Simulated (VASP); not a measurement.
## VASP 6.6.1 run: MgSe

INCAR

```
IBRION = -1
LASPH = .TRUE.
NSW = 0
NELM = 54
LCHARG = .FALSE.
SIGMA = 3
NBANDS = 11
PREC = Accurate
LREAL = .FALSE.
ISIF = 2
ISMEAR = -1
LWAVE = .FALSE.
ENCUT = 520
GGA = PE
EDIFF = 1E-7
```

KPOINTS

```
KPOINTS created by Atomic Simulation Environment
0
Gamma
8 8 8
0 0 0
```

POSCAR

```
Mg Se
 1.0000000000000000
     0.0000000000000000    2.9438060713000000    2.9438060713000000
     2.9438060713000000    0.0000000000000000    2.9438060713000000
     2.9438060713000000    2.9438060713000000    0.0000000000000000
 Mg  Se
   1   1
Cartesian
  0.0000000000000000  0.0000000000000000  0.0000000000000000
  1.4719030356500000  1.4719030356500000  1.4719030356500000
```

The recommended PBE PAW datasets give the neutral cell 8 valence electrons.

Command

```
mpirun -np 1 vasp_std
```

OSZICAR

```
N       E                     dE             d eps       ncg     rms          rms(c)
DAV:   1     0.150746992182E+02    0.15075E+02   -0.33009E+03   638   0.572E+02
DAV:   2    -0.159256196366E+02   -0.31000E+02   -0.29455E+02   771   0.924E+01
DAV:   3    -0.177810825474E+02   -0.18555E+01   -0.18264E+01   763   0.245E+01
DAV:   4    -0.178000834704E+02   -0.19001E-01   -0.18940E-01   733   0.257E+00
DAV:   5    -0.178007734993E+02   -0.69003E-03   -0.68805E-03   780   0.256E-01    0.406E+00
DAV:   6    -0.177995852770E+02    0.11882E-02   -0.33880E-03   742   0.305E-01    0.242E+00
DAV:   7    -0.177989130425E+02    0.67223E-03   -0.61542E-03   722   0.479E-01    0.791E-02
DAV:   8    -0.177990481026E+02   -0.13506E-03   -0.45599E-04   780   0.979E-02    0.140E-02
DAV:   9    -0.177990589723E+02   -0.10870E-04   -0.73423E-05   776   0.188E-02    0.695E-03
DAV:  10    -0.177990625246E+02   -0.35523E-05   -0.40550E-05   743   0.124E-02    0.147E-03
DAV:  11    -0.177990641954E+02   -0.16708E-05   -0.16238E-05   742   0.290E-03    0.145E-03
DAV:  12    -0.177990648258E+02   -0.63038E-06   -0.53485E-06   672   0.165E-03    0.142E-03
DAV:  13    -0.177990650349E+02   -0.20913E-06   -0.22124E-06   394   0.563E-04    0.421E-04
DAV:  14    -0.177990651514E+02   -0.11652E-06   -0.97728E-07   376   0.285E-04    0.110E-04
DAV:  15    -0.177990651767E+02   -0.25290E-07   -0.28270E-07   376   0.118E-04
   1 F= -.17799065E+02 E0= -.63388762E+01  d E =-.229204E+02
```

From OUTCAR

```
k-points           NKPTS =     29   k-points in BZ     NKDIM =     29   number of bands    NBANDS=     11

   NELECT =       8.0000    total number of electrons

   dimension x,y,z NGX =    32 NGY =   32 NGZ =   32
   dimension x,y,z NGXF=    64 NGYF=   64 NGZF=   64

  energy-cutoff  :      520.00
  volume of cell :       51.02
      direct lattice vectors                 reciprocal lattice vectors
     0.000000000  2.943806071  2.943806071    -0.169848145  0.169848145  0.169848145
     2.943806071  0.000000000  2.943806071     0.169848145 -0.169848145  0.169848145
     2.943806071  2.943806071  0.000000000     0.169848145  0.169848145 -0.169848145

 k-points in reciprocal lattice and weights: KPOINTS created by Atomic Simulation Env
   0.00000000  0.00000000  0.00000000       0.002
   0.12500000  0.00000000  0.00000000       0.016
   0.25000000  0.00000000  0.00000000       0.016
   0.37500000  0.00000000  0.00000000       0.016
   0.50000000  0.00000000  0.00000000       0.008
   0.12500000  0.12500000  0.00000000       0.012
   0.25000000  0.12500000  0.00000000       0.047
   0.37500000  0.12500000  0.00000000       0.047
   ...

 E-fermi :   2.0432

 k-point     1 :       0.0000    0.0000    0.0000
  band No.  band energies     occupation
      1     -12.0000      1.98163
      2      -0.1425      1.34897
      3      -0.1425      1.34897
      4      -0.1425      1.34897
      5       3.1405      0.81912
      6       7.7513      0.25960
      7       7.7513      0.25960
      8       7.7513      0.25960
      9      10.8613      0.10048
     10      10.8613      0.10048
     11      12.4623      0.06018

 k-point     2 :       0.1250    0.0000    0.0000
  band No.  band energies     occupation
      1     -11.9331      1.98122
      2      -0.8082      1.44242
      3      -0.1962      1.35681
      4      -0.1962      1.35681
      5       3.8140      0.71314
      6       7.5513      0.27504
      7       7.9251      0.24679
      8       7.9251      0.24679
      9      10.3401      0.11842
     10      10.3401      0.11842
     11      12.3930      0.06154

 k-point     3 :       0.2500    0.0000    0.0000
  band No.  band energies     occupation
      1     -11.7624      1.98013
      2      -1.9203      1.57875
      3      -0.3180      1.37440
      4      -0.3180      1.37440
      5       4.6728      0.58778
      6       7.6355      0.26845
      7       8.0068      0.24097
      8       8.0068      0.24097
      9      10.3225      0.11907
     10      10.3225      0.11907
     11      11.5744      0.08008

 k-point     4 :       0.3750    0.0000    0.0000
  band No.  band energies     occupation
      1     -11.5769      1.97888
      2      -2.7717      1.66542
      3      -0.4303      1.39037
      4      -0.4303      1.39037
      5       4.8460      0.56412
      6       7.7095      0.26277
      7       7.7095      0.26277
      8       8.3087      0.22044
      9      11.5397      0.08097
     10      11.5693      0.08020
     11      11.5693      0.08020

 k-point     5 :       0.5000    0.0000    0.0000
  band No.  band energies     occupation
      1     -11.4949      1.97830
      2      -3.0872      1.69371
      3      -0.4744      1.39658
      4      -0.4744      1.39658
      5       4.8158      0.56820
      6       7.5567      0.27461
      7       7.5567      0.27461
      8       8.5804      0.20329
      9      12.1609      0.06633
     10      13.3054      0.04577
     11      13.3054      0.04577

 ...

  Total        7.3544959      7.3544959      7.3544959     -0.0000000      0.0000000     -0.0000000
  in kB      230.9435859    230.9435859    230.9435859     -0.0000000      0.0000000     -0.0000000
  external PRESSURE =     230.9435859 kB  Pullay stress =       0.0000000 kB

 POSITION                                       TOTAL-FORCE (eV/Angst)
 -----------------------------------------------------------------------------------
      0.00000      0.00000      0.00000         0.000000      0.000000      0.000000
      1.47190      1.47190      1.47190        -0.000000     -0.000000     -0.000000
 -----------------------------------------------------------------------------------
    total drift:                               -0.000000     -0.000000     -0.000000

  FREE ENERGIE OF THE ION-ELECTRON SYSTEM (eV)
  ---------------------------------------------------
  free  energy   TOTEN  =       -17.7990651767 eV

  energy  without entropy=        5.1213128453  energy(sigma->0) =       -6.33887617
```

It converged. Results: gap between bands v and c on the k mesh 3.28 eV; least direct gap on the k mesh 3.28 eV; pressure 23.1 GPa. Band v is the last that the valence electrons fill when counted band by band, and c is the next.

These settings aren't sound, so the numbers aren't properties of the crystal.

The fault: smearing far too wide.

On sound settings PBE gives a gap of 2.77 eV on its mesh and a pressure of 2.7 GPa for the intended cell. This run's energy (σ→0) differs from it by 579 meV an atom.

The run took about 13 s on one core of a shared host (Intel Xeon Platinum 8488C) and held 0.18 GiB at most.
